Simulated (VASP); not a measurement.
```
ZnS
1.0
    1.89175    -3.27660     0.00000
    1.89175     3.27660     0.00000
    0.00000     0.00000     6.19996
Zn S
2 2
Cartesian
  1.89175  -1.09220   3.10108
  1.89175   1.09220  -0.04890
  1.89175  -1.09220   5.42386
  1.89175   1.09220   2.32388
```

These are PBEsol GGA, VASP's PBE PAW potentials (set 64) (plane waves; VASP) values and carry that method's errors. Settings: 480 eV cut-off, 6×6×4 Γ-centred mesh, Gaussian smearing of 0.050 eV, potentials Zn S.

Problem. Give the force on each atom (eV/Å).

Solution. 
```tsv
atom	Fx	Fy	Fz
Zn1	0.000	0.000	-0.083
Zn2	0.000	0.000	0.369
S3	0.000	0.000	-0.096
S4	0.000	0.000	-0.190
```

Problem. Give the stress tensor in GPa (positive for a compressed cell).

Solution. 
```
 0.61   0.00   0.00
 0.00   0.61   0.00
 0.00   0.00  -0.32
```
The pressure is its mean diagonal, 0.30 GPa.

The compound is ZnS in the wurtzite structure, the high-temperature form. This cell was strained or had an atom moved on purpose.
